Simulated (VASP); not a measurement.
OSZICAR of a VASP run on Ag2O (cuprite):

**OSZICAR**
```
       N       E                     dE             d eps       ncg     rms          rms(c)
DAV:   1     0.393920703742E+03    0.39392E+03   -0.29021E+04  1320   0.163E+03
DAV:   2    -0.988422594371E+00   -0.39491E+03   -0.38324E+03  1471   0.365E+02
DAV:   3    -0.251891689965E+02   -0.24201E+02   -0.23726E+02  1488   0.870E+01
DAV:   4    -0.255275103936E+02   -0.33834E+00   -0.33775E+00  1461   0.109E+01
DAV:   5    -0.255308905002E+02   -0.33801E-02   -0.33766E-02  1560   0.106E+00    0.208E+01
DAV:   6    -0.217559423748E+02    0.37749E+01   -0.25177E+01  1648   0.366E+01    0.122E+01
DAV:   7    -0.214566209812E+02    0.29932E+00   -0.23698E+00  1441   0.126E+01    0.878E+00
DAV:   8    -0.215645617022E+02   -0.10794E+00   -0.15649E+00  1424   0.677E+00    0.404E+00
DAV:   9    -0.214382258260E+02    0.12634E+00   -0.37665E-01  1662   0.385E+00    0.967E-01
DAV:  10    -0.214360478450E+02    0.21780E-02   -0.39734E-02  1378   0.112E+00    0.223E-01
DAV:  11    -0.214360248039E+02    0.23041E-04   -0.81162E-04  1560   0.168E-01    0.143E-01
DAV:  12    -0.214360395268E+02   -0.14723E-04   -0.17545E-04  1348   0.969E-02    0.376E-02
DAV:  13    -0.214360261611E+02    0.13366E-04   -0.81724E-05  1938   0.713E-02    0.134E-02
DAV:  14    -0.214360264999E+02   -0.33885E-06   -0.80032E-06  1356   0.176E-02    0.927E-03
DAV:  15    -0.214360261408E+02    0.35914E-06   -0.32331E-06  1476   0.101E-02    0.153E-03
DAV:  16    -0.214360260309E+02    0.10985E-06   -0.30608E-07  1137   0.420E-03    0.128E-03
DAV:  17    -0.214360260759E+02   -0.44953E-07   -0.28132E-08   705   0.151E-03
   1 F= -.21436026E+02 E0= -.21436149E+02  d E =0.368857E-03
```

Problem. Which electronic solver shows in the log?

Solution. It is blocked Davidson (ALGO = Normal, or the opening steps of other solvers). The INCAR had ALGO = Normal.

Problem. Can the final energy be trusted as converged?

Solution. Self-consistency was reached. It stopped with EDIFF = 1E-7, NELM = 100 (PBE GGA, plane waves, VASP's PBE PAW potentials (set 64)).

The compound is Ag2O in the cuprite structure. This cell is one point of a volume scan, at 0.97 of the reference volume.
